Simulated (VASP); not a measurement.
Data:

```
CELL_PARAMETERS angstrom
      4.03514     0.00000     0.00000
      0.00000     4.03514     0.00000
      0.00000     0.00000     4.03514
ATOMIC_POSITIONS crystal
  Tl 0.00000 0.00000 0.00000
  Br 0.50000 0.50000 0.50000
```

The numbers are results of r2SCAN meta-GGA, VASP's PBE PAW potentials (set 64) (plane waves; VASP), not measurements. Settings: 520 eV cut-off, 7×7×7 Γ-centred mesh, Gaussian smearing of 0.050 eV, potentials Tl_d Br.

Estimate the energy per atom (σ→0).

| Property | Result |
|---|---|
| energy per atom (σ→0) | -34.189 eV/atom |

The absolute energy has meaning only against runs of the same code, potentials and settings.

The compound is TlBr in the CsCl type structure. This cell is one point of a volume scan, at 1.03 of the reference volume.
